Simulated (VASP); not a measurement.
Output of a VASP run:

OSZICAR:
```
       N       E                     dE             d eps       ncg     rms          rms(c)
DAV:   1     0.199736224121E+02    0.19974E+02   -0.24522E+03  2360   0.207E+02
DAV:   2    -0.725466032923E+01   -0.27228E+02   -0.26022E+02  2888   0.562E+01
DAV:   3    -0.836214654821E+01   -0.11075E+01   -0.11036E+01  2920   0.107E+01
DAV:   4    -0.836713869034E+01   -0.49921E-02   -0.49919E-02  2544   0.772E-01
DAV:   5    -0.836717570851E+01   -0.37018E-04   -0.37018E-04  2936   0.654E-02    0.293E+00
DAV:   6    -0.804540082920E+01    0.32177E+00   -0.41718E-01  2712   0.129E+00    0.173E+00
DAV:   7    -0.800409067682E+01    0.41310E-01   -0.17786E-01  2832   0.916E-01    0.947E-01
DAV:   8    -0.800567736911E+01   -0.15867E-02   -0.11534E-02  2536   0.268E-01    0.399E-01
DAV:   9    -0.800521561194E+01    0.46176E-03   -0.90544E-04  2696   0.691E-02    0.153E-01
DAV:  10    -0.800525934134E+01   -0.43729E-04   -0.14776E-04  2744   0.322E-02    0.236E-02
DAV:  11    -0.800526090904E+01   -0.15677E-05   -0.23013E-06  2808   0.488E-03    0.141E-02
DAV:  12    -0.800526185171E+01   -0.94268E-06   -0.17568E-06  2672   0.303E-03    0.145E-03
DAV:  13    -0.800526183475E+01    0.16966E-07   -0.52723E-08  2744   0.658E-04
   1 F= -.80052618E+01 E0= -.80052618E+01  d E =-.761754E-17
 imaginary and real dielectric function
```

File OUTCAR:
```
------------------------ aborting loop because EDIFF is reached ----------------------------------------
  FORCE on cell =-STRESS in cart. coord.  units (eV):
  Direction    XX          YY          ZZ          XY          YZ          ZX
  --------------------------------------------------------------------------------------
  Total       -0.0136505     -0.0136505     -0.0136505     -0.0000000      0.0000000      0.0000000
  in kB       -0.4178600     -0.4178600     -0.4178600     -0.0000000      0.0000000      0.0000000
  external PRESSURE =      -0.4178600 kB  Pullay stress =       0.0000000 kB
  volume of cell :       52.34
      direct lattice vectors                 reciprocal lattice vectors
     0.000000000  2.968930000  2.968930000    -0.168410842  0.168410842  0.168410842
     2.968930000  0.000000000  2.968930000     0.168410842 -0.168410842  0.168410842
     2.968930000  2.968930000  0.000000000     0.168410842  0.168410842 -0.168410842
 POSITION                                       TOTAL-FORCE (eV/Angst)
 -----------------------------------------------------------------------------------
      0.00000      0.00000      0.00000         0.000000      0.000000      0.000000
      1.48446      1.48446      1.48446        -0.000000     -0.000000     -0.000000
 -----------------------------------------------------------------------------------
    total drift:                               -0.000000     -0.000000     -0.000000
  FREE ENERGIE OF THE ION-ELECTRON SYSTEM (eV)
  ---------------------------------------------------
  free  energy   TOTEN  =        -8.0052618347 eV

  energy  without entropy=       -8.0052618347  energy(sigma->0) =       -8.00526183

 plasma frequency squared (from intraband transitions) (eV^2)
  --------------------------------------------------------------------------------------
       0.000      -0.000       0.000
      -0.000       0.000      -0.000
       0.000      -0.000       0.000

 plasma frequency squared (from interband transitions, int dw w eps(2)(w)) (eV^2)
  --------------------------------------------------------------------------------------
     203.533       0.000       0.000      -0.000       0.000       0.000
       0.000       0.000     203.533       0.000      -0.000      -0.000
       0.000      -0.000      -0.000       0.000     203.533       0.000
```
(Selected blocks of OUTCAR.)

**POSCAR**
```
MgSe
1
    0.0000000000     2.9689300000     2.9689300000
    2.9689300000     0.0000000000     2.9689300000
    2.9689300000     2.9689300000     0.0000000000
Mg Se
1 1
Direct
  0.0000000000   0.0000000000   0.0000000000
  0.2500000000   0.2500000000   0.2500000000
```

Task: Reconstruct the remaining input files.

Result: Several could match; the one computed here: the input of the run itself, PBEsol GGA, plane waves, VASP's PBE PAW potentials (set 64).

### INCAR
```
SYSTEM=MgSe
PREC=Accurate; ENCUT=400; LREAL=.FALSE.
LASPH=.TRUE.; NBANDS=24
EDIFF=1E-7; NELM=100; ALGO=Normal
LMAXMIX=4
ISMEAR=0; SIGMA=0.01
GGA=PS
LWAVE=.FALSE.; LCHARG=.FALSE.; NEDOS=1001
LOPTICS=.TRUE.; CSHIFT=0.1
```

KPOINTS:
```
Automatic mesh
0
Gamma
10 10 10
0 0 0
```

POTCAR, in this order: Mg Se (PBE.64 set). Program: vasp_std.

The dielectric response may not be converged in the k-mesh; for small gaps it tends to come out too large.

The structure comes from a computed database's MgSe entry (F-43m); how it stands against other phases isn't given here. The cell was not relaxed at this level.
